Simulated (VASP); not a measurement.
Level of theory: r2SCAN meta-GGA, VASP's PBE PAW potentials (set 64) (plane waves; VASP).

Input for VASP

**KPOINTS**
```
Automatic mesh
0
Gamma
8 8 8
0 0 0
```

### POSCAR
```
Bi
1.0
  3.7107895471  -2.1292395208  -0.0625059594
  3.7107895471   2.1292395208  -0.0625059594
  2.5479854298   0.0000000000   3.4373388164
Bi
2
direct
  0.2447977114   0.2447977114   0.2447977119
  0.7552022886   0.7552022886   0.7552022881
```

### INCAR
```
SYSTEM=Bi
PREC=Accurate; ENCUT=500; LREAL=.False.
LASPH=.True.
EDIFF=1E-6; NELM=100; ALGO=Normal
LMAXMIX=4; LMIXTAU=.True.
ISMEAR=0; SIGMA=0.05
METAGGA=R2SCAN
IBRION=2; NSW=40; ISIF=3
EDIFFG=-0.02; PSTRESS=200
LWAVE=.False.; LCHARG=.False.
```

POTCAR, in this order: Bi_d (PBE.64 set). Program: vasp_std.

Unless said otherwise, spin-orbit coupling is left out, though it shifts the bands of the heavy elements here.

### Question
What does the run give for the energy per atom (σ→0), volume per atom, band gap (on the k-mesh)?

### Answer

The energy per atom (σ→0) is -58.087 eV/atom. The band gap (on the k-mesh) is none (metal, semimetal or under 0.01 eV) and the volume per atom comes out as 27.45 Å³/atom.

### OSZICAR
```
...
DAV:   1    -0.116173634308E+03   -0.38307E-02   -0.21547E-01  2767   0.347E+00    0.133E-01
DAV:   2    -0.116174230267E+03   -0.59596E-03   -0.81099E-03  3630   0.101E+00    0.825E-02
DAV:   3    -0.116173931435E+03    0.29883E-03   -0.72647E-04  3677   0.480E-01    0.132E-02
DAV:   4    -0.116174090007E+03   -0.15857E-03   -0.34311E-04  2518   0.207E-01    0.959E-03
DAV:   5    -0.116174078002E+03    0.12005E-04   -0.66403E-05  2512   0.762E-02    0.469E-03
DAV:   6    -0.116174101748E+03   -0.23746E-04   -0.27311E-05  2533   0.497E-02    0.133E-03
DAV:   7    -0.116174102592E+03   -0.84422E-06   -0.16490E-06  2038   0.169E-02
   5 F= -.10932052E+03 E0= -.10931986E+03  d E =-.327605E-03
```

The compound is Bi in the a7 structure. This run relaxes it under an external pressure of 20 GPa, where real bismuth is bcc, so the A7 phase here is hypothetical. F and E0 in the last line of OSZICAR include the pressure–volume term; the energy per atom asked for doesn't. Symmetry was kept, so distortions that lower it aren't found.
